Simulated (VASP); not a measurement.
Level of theory: PBE GGA, VASP's PBE PAW potentials (set 64) (plane waves; VASP).

VASP input:

INCAR:
```
! general
SYSTEM =ZnS
PREC   =Normal
ENCUT  =500
LREAL  =.FALSE.
LASPH  =.TRUE.
NBANDS =192

! electronic loop
EDIFF  =1E-8
NELM   =1
ALGO   =Exact

! smearing
ISMEAR =0
SIGMA  =0.01

! functional
GGA    =PE

! output
LWAVE  =.TRUE.
LCHARG =.FALSE.

! other
LOPTICS=.TRUE.
```

File POSCAR:
```
ZnS
1
    3.8058000000     0.0000000000     0.0000000000
   -1.9029000000     3.2959190000     0.0000000000
    0.0000000000     0.0000000000     6.2379800000
Zn S
2 2
Direct
  0.3333330000   0.6666670000   0.0001400000
  0.6666670000   0.3333330000   0.5001400000
  0.3333330000   0.6666670000   0.3748600000
  0.6666670000   0.3333330000   0.8748600000
```

KPOINTS:
```
K-points
0
Gamma
5 5 4
0 0 0
```

POTCAR, in this order: Zn_sv_GW S_GW (PBE.64 set). Program: vasp_std. Read from the step before: WAVECAR.

What VASP printed:

OSZICAR:
```
       N       E                     dE             d eps       ncg     rms          rms(c)
DIA:   1    -0.136930355622E+02   -0.13693E+02    0.00000E+00     0   0.000E+00
   1 F= -.13693036E+02 E0= -.13693036E+02  d E =0.000000E+00
 imaginary and real dielectric function
```

### OUTCAR
```


 plasma frequency squared (from intraband transitions) (eV^2)
  --------------------------------------------------------------------------------------
       0.000       0.000       0.000
       0.000       0.000       0.000
       0.000       0.000       0.000

 plasma frequency squared (from interband transitions, int dw w eps(2)(w)) (eV^2)
  --------------------------------------------------------------------------------------
     521.719       0.000      -0.000       0.000      -0.000       0.000
      -0.000      -0.000     521.719       0.000       0.000      -0.000
      -0.000      -0.000       0.000       0.000     516.527       0.000
```
(Selected blocks of OUTCAR.)

OUTCAR:
```
 val. band max:        3.3402999944   @ k =   0.0000   0.0000   0.0000

 cond. band min:       5.5544117710   @ k =   0.0000   0.0000   0.0000



 k-point     1 :       0.0000    0.0000    0.0000
  band No.  band energies     occupation
      1    -121.5425      2.00000
      2    -121.5423      2.00000
      3     -75.7336      2.00000
      4     -75.7331      2.00000
      5     -75.7330      2.00000
      6     -75.7328      2.00000
      7     -75.7328      2.00000
      8     -75.7327      2.00000
      9      -9.8886      2.00000
     10      -8.9393      2.00000
     11      -3.0276      2.00000
     12      -3.0156      2.00000
     13      -3.0156      2.00000
     14      -2.9325      2.00000
     15      -2.9325      2.00000
     16      -2.5647      2.00000
     17      -2.5647      2.00000
     18      -2.4864      2.00000
     19      -2.4864      2.00000
     20      -2.3316      2.00000
     21      -2.0266      2.00000
     22       2.4388      2.00000
     23       2.4389      2.00000
     24       3.2642      2.00000
     25       3.3403      2.00000
     26       3.3403      2.00000
     27       5.5544      0.00000
     28       6.4319      0.00000
     29       9.6191      0.00000
     30       9.6191      0.00000
     31       9.8855      0.00000
     32      10.9928      0.00000
     33      10.9929      0.00000
     34      12.6109      0.00000
     35      13.2990      0.00000
     36      13.2991      0.00000
     37      14.6303      0.00000
     38      15.5017      0.00000
     39      15.5018      0.00000
     40      15.9662      0.00000
     41      16.9501      0.00000
     42      19.0116      0.00000
     43      20.0343      0.00000
     44      20.0344      0.00000
     45      21.2923      0.00000
     46      22.1611      0.00000
     47      22.1611      0.00000
     48      23.9882      0.00000
     49      23.9883      0.00000
     50      24.7668      0.00000
     51      24.7668      0.00000
     52      27.0779      0.00000
...
```

This step diagonalises the Hamiltonian once, starting from the orbitals it reads, and doesn't iterate to self-consistency, so its total energy is only as good as those orbitals.

The structure comes from a computed database's ZnS entry (P6_3mc); how it stands against other phases isn't given here. The cell was not relaxed at this level.
